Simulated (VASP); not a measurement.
Method: LDA (Ceperley-Alder, Perdew-Zunger), VASP's LDA PAW potentials (set 64) (plane waves; VASP).

A VASP calculation is set up with these files.

File KPOINTS:
```
Automatic mesh
0
Gamma
9 9 3
0 0 0
```

INCAR:
```
ISMEAR=0   # Gaussian
ENCUT=620   # plane-wave cut-off (eV)
LWAVE=.FALSE.
LASPH=.TRUE.   # aspherical one-centre terms
ALGO=Normal   # blocked Davidson
NELM=100   # most electronic steps
LREAL=.FALSE.
EDIFFG=-0.005   # ionic stop
ISIF=4
SIGMA=0.05
PREC=Accurate
EDIFF=1E-6   # SCF stop (eV)
IBRION=2   # conjugate gradients
LCHARG=.FALSE.
NSW=40
SYSTEM=SiC
```

File POSCAR:
```
SiC
1.0
  1.4662630650  -2.5396422043   0.0000000000
  1.4662630650   2.5396422043   0.0000000000
  0.0000000000   0.0000000000   9.5999029796
Si C
4 4
direct
  0.0000000000   0.0000000000   0.0003197096
  0.0000000000   0.0000000000   0.5003197096
  0.6666670000   0.3333330000   0.7502771471
  0.3333330000   0.6666670000   0.2502771471
  0.0000000000   0.0000000000   0.8128590399
  0.0000000000   0.0000000000   0.3128590399
  0.6666670000   0.3333330000   0.5621741034
  0.3333330000   0.6666670000   0.0621741034
```

POTCAR, in this order: Si C (LDA.64 set). Program: vasp_std.

What VASP printed:

File OUTCAR:
```
 ion  position               nearest neighbor table
   1  0.000  0.000  0.000-   8 1.79   8 1.79   8 1.79   5 1.80   4 2.94   4 2.94   4 2.94   3 2.94
                             3 2.94   3 2.94
   2  0.000  0.000  0.500-   7 1.79   7 1.79   7 1.79   6 1.80   3 2.94   3 2.94   3 2.94   4 2.94
                             4 2.94   4 2.94
   3  0.667  0.333  0.750-   5 1.80   5 1.80   5 1.80   7 1.81   2 2.94   2 2.94   2 2.94   1 2.94
                             1 2.94   1 2.94
   4  0.333  0.667  0.250-   6 1.80   6 1.80   6 1.80   8 1.81   1 2.94   1 2.94   1 2.94   2 2.94
                             2 2.94   2 2.94
   5  0.000  0.000  0.813-   3 1.80   3 1.80   3 1.80   1 1.80
   6  0.000  0.000  0.313-   4 1.80   4 1.80   4 1.80   2 1.80
   7  0.667  0.333  0.562-   2 1.79   2 1.79   2 1.79   3 1.81
   8  0.333  0.667  0.062-   1 1.79   1 1.79   1 1.79   4 1.81
  LATTYP: Found a hexagonal cell.
 ALAT       =     2.9325261979
 C/A-ratio  =     3.2735949593
 Subroutine PRICEL returns:
 Original cell was already a primitive cell.
 Subroutine GETGRP returns: Found 12 space group operations
The static configuration has the point symmetry C_3v.
 The point group associated with its full space group is C_6v.
The dynamic configuration has the point symmetry C_3v.
 Subroutine INISYM returns: Found 12 space group operations
 Subroutine IBZKPT returns following result:
 Found     24 irreducible k-points:
...
```

### OSZICAR
```
       N       E                     dE             d eps       ncg     rms          rms(c)
DAV:   1     0.108353219147E+03    0.10835E+03   -0.17004E+04  1008   0.159E+03
DAV:   2    -0.679896092772E+02   -0.17634E+03   -0.16608E+03  1458   0.253E+02
DAV:   3    -0.755657851885E+02   -0.75762E+01   -0.75362E+01  1248   0.539E+01
DAV:   4    -0.756633398644E+02   -0.97555E-01   -0.97425E-01  1228   0.721E+00
DAV:   5    -0.756652873262E+02   -0.19475E-02   -0.19470E-02  1203   0.959E-01    0.216E+01
DAV:   6    -0.661380662573E+02    0.95272E+01   -0.28860E+01  1153   0.272E+01    0.998E+00
DAV:   7    -0.656380550001E+02    0.50001E+00   -0.26767E+00  1308   0.868E+00    0.379E+00
DAV:   8    -0.655679016075E+02    0.70153E-01   -0.16018E-01  1163   0.227E+00    0.967E-01
DAV:   9    -0.655610799746E+02    0.68216E-02   -0.14625E-02  1244   0.720E-01    0.157E-01
DAV:  10    -0.655611162686E+02   -0.36294E-04   -0.67513E-04  1178   0.170E-01    0.739E-02
DAV:  11    -0.655611196975E+02   -0.34289E-05   -0.18647E-05  1254   0.317E-02    0.302E-02
DAV:  12    -0.655611152871E+02    0.44105E-05   -0.63420E-06  1188   0.143E-02    0.459E-03
DAV:  13    -0.655611151493E+02    0.13772E-06   -0.86435E-07   794   0.495E-03
   1 F= -.65561115E+02 E0= -.65561115E+02  d E =-.655611E+02
       N       E                     dE             d eps       ncg     rms          rms(c)
DAV:   1    -0.655610931152E+02    0.22172E-04   -0.50547E-02  1093   0.152E+00    0.134E-01
DAV:   2    -0.655608905727E+02    0.20254E-03   -0.20177E-03  1238   0.316E-01    0.663E-02
DAV:   3    -0.655607308348E+02    0.15974E-03   -0.25792E-04  1252   0.114E-01    0.221E-02
DAV:   4    -0.655607194032E+02    0.11432E-04   -0.82390E-05  1254   0.576E-02    0.126E-02
DAV:   5    -0.655607193242E+02    0.79060E-07   -0.71455E-06  1208   0.181E-02
   2 F= -.65560719E+02 E0= -.65560719E+02  d E =0.395825E-03
       N       E                     dE             d eps       ncg     rms          rms(c)
DAV:   1    -0.655614313758E+02   -0.71197E-03   -0.21277E-02  1088   0.987E-01    0.857E-02
DAV:   2    -0.655613429194E+02    0.88456E-04   -0.84472E-04  1233   0.204E-01    0.430E-02
DAV:   3    -0.655612747489E+02    0.68171E-04   -0.11103E-04  1252   0.747E-02    0.141E-02
DAV:   4    -0.655612701229E+02    0.46260E-05   -0.34989E-05  1244   0.374E-02    0.828E-03
DAV:   5    -0.655612700798E+02    0.43085E-07   -0.27407E-06   936   0.115E-02
   3 F= -.65561270E+02 E0= -.65561270E+02  d E =-.154930E-03
       N       E                     dE             d eps       ncg     rms          rms(c)
DAV:   1    -0.655612721164E+02   -0.19935E-05   -0.18496E-03  1028   0.304E-01    0.154E-02
DAV:   2    -0.655612728838E+02   -0.76744E-06   -0.49239E-05  1254   0.498E-02    0.749E-03
DAV:   3    -0.655612716051E+02    0.12788E-05   -0.32486E-06  1163   0.128E-02    0.362E-03
DAV:   4    -0.655612714470E+02    0.15808E-06   -0.10572E-06   620   0.681E-03
   4 F= -.65561271E+02 E0= -.65561271E+02  d E =-.136718E-05
       N       E                     dE             d eps       ncg     rms          rms(c)
DAV:   1    -0.655612800027E+02   -0.83976E-05   -0.42294E-04  1028   0.145E-01    0.715E-03
DAV:   2    -0.655612800324E+02   -0.29763E-07   -0.11179E-05  1241   0.239E-02    0.358E-03
DAV:   3    -0.655612796984E+02    0.33401E-06   -0.74295E-07   654   0.636E-03
   5 F= -.65561280E+02 E0= -.65561280E+02  d E =-.961861E-05
```

File OUTCAR:
```
------------------------ aborting loop because EDIFF is reached ----------------------------------------
  FORCE on cell =-STRESS in cart. coord.  units (eV):
  Direction    XX          YY          ZZ          XY          YZ          ZX
  --------------------------------------------------------------------------------------
  Total       16.6020637     16.6020649     16.5740720      0.0000000      0.0000000      0.0000000
  in kB      372.0415005    372.0415275    371.4142251      0.0000000      0.0000000      0.0000000
  external PRESSURE =     371.8324177 kB  Pullay stress =       0.0000000 kB
  volume of cell :       71.50
      direct lattice vectors                 reciprocal lattice vectors
     1.466587849 -2.540204759  0.000000000     0.340927412 -0.196834526 -0.000000000
     1.466587849  2.540204759  0.000000000     0.340927412  0.196834526 -0.000000000
     0.000000000  0.000000000  9.595651502     0.000000000  0.000000000  0.104213872
  FREE ENERGIE OF THE ION-ELECTRON SYSTEM (eV)
  ---------------------------------------------------
  free  energy   TOTEN  =       -65.5612796984 eV

  energy  without entropy=      -65.5612796984  energy(sigma->0) =      -65.56127970

 reached required accuracy - stopping structural energy minimisation
```
(Selected blocks of OUTCAR.)

File CONTCAR:
```
SiC
   1.00000000000000
     1.4665878485877022   -2.5402047594441370    0.0000000000000000
     1.4665878485877022    2.5402047594441370    0.0000000000000000
     0.0000000000000000    0.0000000000000000    9.5956515016427115
  Si              C
     4     4
Direct
     0.0000000000000000    0.0000000000000000    0.0003968005198973
     0.0000000000000000    0.0000000000000000    0.5003968005198973
     0.6666669999999968    0.3333330000000032    0.7501679860285015
     0.3333330000000032    0.6666669999999968    0.2501679860285015
     0.0000000000000000    0.0000000000000000    0.8128345256922599
     0.0000000000000000    0.0000000000000000    0.3128345256922599
     0.6666669999999968    0.3333330000000032    0.5622306877593352
     0.3333330000000032    0.6666669999999968    0.0622306877593352
```

File OUTCAR:
```
 val. band max:        9.8845358787   @ k =   0.0000   0.0000   0.0000

 cond. band min:      12.2064934337   @ k =   0.4444   0.0000   0.0000


 Fermi energy:        10.1487416278

 k-point     1 :       0.0000    0.0000    0.0000
  band No.  band energies     occupation
      1      -6.7021      2.00000
      2      -5.3741      2.00000
      3      -5.3317      2.00000
      4      -2.4982      2.00000
      5       0.3959      2.00000
      6       5.2555      2.00000
      7       5.2929      2.00000
      8       8.6523      2.00000
      9       8.6524      2.00000
     10       9.1280      2.00000
     11       9.1280      2.00000
     12       9.2904      2.00000
     13       9.2905      2.00000
     14       9.8355      2.00000
     15       9.8845      2.00000
     16       9.8845      2.00000
     17      16.2435      0.00000
     18      16.7870      0.00000
     19      17.4609      0.00000
     20      17.4934      0.00000
     21      17.4934      0.00000

 k-point     2 :       0.1111   -0.0000    0.0000
  band No.  band energies     occupation
      1      -6.4618      2.00000
      2      -5.1411      2.00000
      3      -5.0975      2.00000
      4      -2.2960      2.00000
      5       0.6256      2.00000
      6       5.3424      2.00000
      7       5.3884      2.00000
      8       7.4579      2.00000
      9       8.1763      2.00000
     10       8.2116      2.00000
     11       8.3352      2.00000
     12       8.8679      2.00000
     13       8.9661      2.00000
     14       9.1498      2.00000
     15       9.6903      2.00000
     16       9.8033      2.00000
     17      15.9414      0.00000
     18      16.6635      0.00000
     19      16.8109      0.00000
     20      17.4836      0.00000
     21      17.9494      0.00000

 k-point     3 :       0.2222    0.0000    0.0000
  band No.  band energies     occupation
      1      -5.7502      2.00000
      2      -4.4547      2.00000
      3      -4.4066      2.00000
...
```

The compound is SiC in the 4h structure. This cell is one point of a volume scan, at 0.88 of the reference volume. Symmetry was kept, so distortions that lower it aren't found.
